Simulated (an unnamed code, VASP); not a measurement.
# ZrS2 in two plane-wave programs, part 2 of 2

Aim: how closely do two programs agree when they are given the same cell, functional and k mesh? The structure shown is the end of the unnamed-code relaxation below.

VASP 6.6.1 and the unnamed code.

So far. Step 4 (Side by side): The largest component of a force difference here is 5 meV/Å. A gap on the mesh is an upper bound, since the band edges may lie between its points.

## (6) VASP: single point, PBE with D3(BJ), pair 2 (continued)

Level of this step: PBE with D3(BJ); plane waves and PAW (Zr_sv, S) (VASP).

Numbers of over 12 decimals in the logs are rounded to 6 here.

From OUTCAR (step 6):

```text
 Edisp (eV)   -1.05431

  Total      -1.28524    -1.28524    -0.01235     0.00000    -0.00000     0.00000
  in kB     -30.49073   -30.49073    -0.29304     0.00000    -0.00000     0.00000
  external pressure =      -20.42 kB  Pullay stress =        0.00 kB

 POSITION                                       TOTAL-FORCE (eV/Angst)
 -----------------------------------------------------------------------------------
      0.00000      0.00000      0.00000         0.000000     -0.000000      0.000000
      1.85401      1.07041      4.24587        -0.000000      0.000000     -0.003189
     -0.00000      2.14083      1.42583         0.000000     -0.000000      0.003189
 -----------------------------------------------------------------------------------
    total drift:                                0.000000      0.000000     -0.000000

  FREE ENERGIE OF THE ION-ELECTRON SYSTEM (eV)
  ---------------------------------------------------
  free  energy   TOTEN  =       -22.4309462799 eV

  energy  without entropy=      -22.4309462799  energy(sigma->0) =      -22.43094628

[... 1 part as in an earlier step ...]

[... 2 further parts left out ...]
[key lines of the parts left out:]
E-fermi :   5.4206
```

The run ends at a pressure of -2.04 GPa, with forces up to 0.0032 eV/Å.

## (7) Differences

The two programs side by side:

```tsv
quantity	unnamed code	VASP	difference
pressure (GPa)	-2.00	-2.04	+0.05
gap on the k mesh (eV)	0.800	0.804	-0.004
```

The largest component of a force difference here is 6 meV/Å. A gap on the mesh is an upper bound, since the band edges may lie between its points.

## (8) the unnamed code: relaxation, PBE with D3(BJ)

This run makes the geometry at which the two programs are then compared. The cell compared in this pair holds 66.51 Å³, against 67.53 Å³ for the pair before.

The structure compared here is the end of the unnamed-code relaxation.

File input.yaml:

```yaml
crystal:
  lattice:
    - [3.67166815, 0.0, 0.0]
    - [-1.835834075, 3.1797578922, 0.0]
    - [0.0, 0.0, 5.68536192]
  atoms:
    - { symbol: Zr, position: [0.0, 0.0, 0.0] }
    - { symbol: S, position: [0.6666667, 0.3333333, 0.7446935] }
    - { symbol: S, position: [0.3333333, 0.6666667, 0.2553065] }
kpoints:
  mp_grid: { grid: [9, 9, 5] }
scf:
  occupations: { method: fermi_dirac, width: 0.02 }
hamiltonian:
  xc: pbe
  pseudopotentials: { kind: paw, paw: { folder: soft_1 } }
  dispersion: d3bj
basis:
  ecutwfc: 600
output:
  forces: true
  stress: true
relax:
  f_tol: 0.005
  max_steps: 70
  cell: { stress_tol: 0.02, p_target: 0, fix: [a, b, alpha, beta, gamma] }
```

Command:

```
dft run input.yaml --threads 8 --pin off --max-ram 18432MiB --backend cpu --events-out ev --progress --plain --runs-dir out
```

What it wrote:

```text
[...]
Crystal: 3 atoms, lattice volume = 66.377 Å³
Basis set: ecut = 600 eV, 2261 PW (Γ), exchange–correlation on 60×60×96 points (8 copies of the dense FFT grid, shifted against one another)
Bands: 16, of which v1, the nominal top of the filled ones, is band 12 counted from 1 (11 counted from 0)
Symmetry: 12 space group operations
[...]
k-points: 50 of 405
[...]
0.000000      -0.000000      -0.004280
  P = ⅓ Tr σ = -1.0325 GPa (-10.325 kbar)
--- Relaxed structure (3 steps of the walk, 2 accepted, 1 SCFs on fresh bases) ---
[...]
cell:  # Å, volume = 66.5068 Å³
    - [3.671668, 0, 0.0]
    - [-1.835834, 3.179758, 0.0]
    - [0.0, 0.0, 5.696510]
  atoms:
    - { symbol: Zr, position: [0, 0, 0.0] }
    - { symbol: S, position: [0.666667, 0.333333, 0.746668] }
    - { symbol: S, position: [0.333333, 0.666667, 0.253332] }
[key lines of the parts left out:]
SCF converged after 10 iterations
Free energy (F): -5993.687653 eV
Fermi energy:    7.975722 eV
```

Together with a second run for the bands (not shown), it took 11 s on 8 threads of Arm Neoverse N1, shared host.

## (9) VASP: single point, PBE with D3(BJ), pair 3

The same cell, functional, mesh and smearing now go to VASP, with its own data sets.

File INCAR:

```
SYSTEM = ZrS2
PREC = Accurate
ENCUT = 500
EDIFF = 1E-06
NELM = 120
ISMEAR = -1
SIGMA = 0.02
LREAL = .FALSE.
ALGO = Normal
GGA = PE
IVDW = 12
NBANDS = 18
LASPH = .TRUE.
LORBIT = 11
LWAVE = .FALSE.
LCHARG = .FALSE.
ISIF = 2
GGA_COMPAT = .FALSE.
EFERMI = MIDGAP
KPAR = 2
```

File POSCAR:

```
ZrS2
1.0
    3.6716681500      0.0000000000      0.0000000000
   -1.8358340750      3.1797578922      0.0000000000
    0.0000000000      0.0000000000      5.6965100780
Zr S
1 2
Direct
    0.0000000000      0.0000000000      0.0000000000
    0.6666666667      0.3333333333      0.7466679066
    0.3333333333      0.6666666667      0.2533320934
```

File KPOINTS:

```
Automatic mesh
0
Gamma
9 9 5
0 0 0
```

Potentials, in the order of the species: Zr_sv and S (PBE family, release 64).

Command:

```
mpirun -np 2 vasp_std
```

What it wrote:

```text
[... set-up lines as in an earlier step ...]
 entering main loop
       N       E                     dE             d eps       ncg     rms          rms(c)
DAV:   1     0.165729836720E+03    0.16573E+03   -0.11888E+04  1800   0.120E+03
DAV:   2    -0.139041374437E+02   -0.17963E+03   -0.17609E+03  2342   0.285E+02
DAV:   3    -0.232497712608E+02   -0.93456E+01   -0.93100E+01  2982   0.600E+01
DAV:   4    -0.234850680272E+02   -0.23530E+00   -0.23513E+00  2566   0.812E+00
[...]
DAV:  12    -0.213782295595E+02   -0.24484E-04   -0.66087E-05  2074   0.516E-02    0.340E-02
DAV:  13    -0.213782279348E+02    0.16247E-05   -0.33301E-06  2184   0.982E-03    0.154E-02
DAV:  14    -0.213782280902E+02   -0.15538E-06   -0.10298E-06  1726   0.608E-03
   1 F= -.22449895E+02 E0= -.22449895E+02  d E =-.774969E-10
```

OUTCAR, selected parts (step 9):

```text
 Edisp (eV)   -1.07167

  Total      -0.66698    -0.66698    -0.00391     0.00000     0.00000     0.00000
  in kB     -16.06784   -16.06784    -0.09426     0.00000     0.00000     0.00000
  external pressure =      -10.74 kB  Pullay stress =        0.00 kB

 POSITION                                       TOTAL-FORCE (eV/Angst)
 -----------------------------------------------------------------------------------
      0.00000      0.00000      0.00000         0.000000      0.000000      0.000000
      1.83583      1.05992      4.25340         0.000000     -0.000000     -0.004995
     -0.00000      2.11984      1.44311        -0.000000      0.000000      0.004995
 -----------------------------------------------------------------------------------
    total drift:                                0.000000     -0.000000     -0.000000

  FREE ENERGIE OF THE ION-ELECTRON SYSTEM (eV)
  ---------------------------------------------------
  free  energy   TOTEN  =       -22.4498951934 eV

  energy  without entropy=      -22.4498951934  energy(sigma->0) =      -22.44989519

[... 1 part as in an earlier step ...]

[... 2 further parts left out ...]
[key lines of the parts left out:]
E-fermi :   5.4992
```

The run ends at a pressure of -1.07 GPa, with forces up to 0.0050 eV/Å.

## (10) Comparison

Compared:

```tsv
quantity	unnamed code	VASP	difference
pressure (GPa)	-1.03	-1.07	+0.04
gap on the k mesh (eV)	0.749	0.753	-0.004
```

The largest component of a force difference here is 6 meV/Å. A gap on the mesh is an upper bound, since the band edges may lie between its points.

## (11) Summary of results

```
difference in gap on the k mesh (single point, PBE with D3(BJ), pair 1) : -0.0047 eV
difference in gap on the k mesh (single point, PBE with D3(BJ), pair 2) : -0.0037 eV
difference in gap on the k mesh (single point, PBE with D3(BJ), pair 3) : -0.0040 eV
```

In words: The difference in gap on the k mesh is -0.0047 eV (single point, PBE with D3(BJ), pair 1), within the 0.08 eV picked in this series as the mark of a large difference. 4 further pairs of this series are not shown here. Such differences can come from data sets, numerical settings and the points named under the comparisons, not from the functional's error against experiment.

[Lines on the potential files, build, host, timing and source positions are cut from VASP's logs without a mark.]

[Logs are printed without paths, hosts, clocks, repeated set-up lines and the standing remarks that a program may print on its own settings, such as how far it seeks lower states.]

[Hosts, paths, dates, database ids (printed as entryN), source tags and the programs' standing remarks are cut or masked in the printed files.]

[VASP runs that did not converge can be left out without a line of their own.]
